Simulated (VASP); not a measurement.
Input:

```
CELL_PARAMETERS angstrom
      0.00000     2.35548     2.35548
      2.35548     0.00000     2.35548
      2.35548     2.35548     0.00000
ATOMIC_POSITIONS crystal
  Zr 0.00000 0.00000 0.00000
  C  0.48939 0.51061 0.51061
```

These are PBE GGA, VASP's PBE PAW potentials (set 64) (plane waves; VASP) values and carry that method's errors. Run with 600 eV cut-off, 12×12×12 Γ-centred mesh, first-order Methfessel-Paxton smearing of 0.10 eV, potentials Zr_sv C.

Question: Give the force on each atom (eV/Å).

Answer: 
```csv
atom,Fx,Fy,Fz
Zr1,0.331,0.000,0.000
C2,-0.331,0.000,0.000
```

Question: Give the stress tensor in GPa (positive for a compressed cell).

Answer: 
```
 0.46   0.00   0.00
 0.00  -0.08   0.00
 0.00   0.00  -0.08
```
The pressure is its mean diagonal, 0.10 GPa.

The compound is ZrC in the rock salt structure. This cell was strained or had an atom moved on purpose.
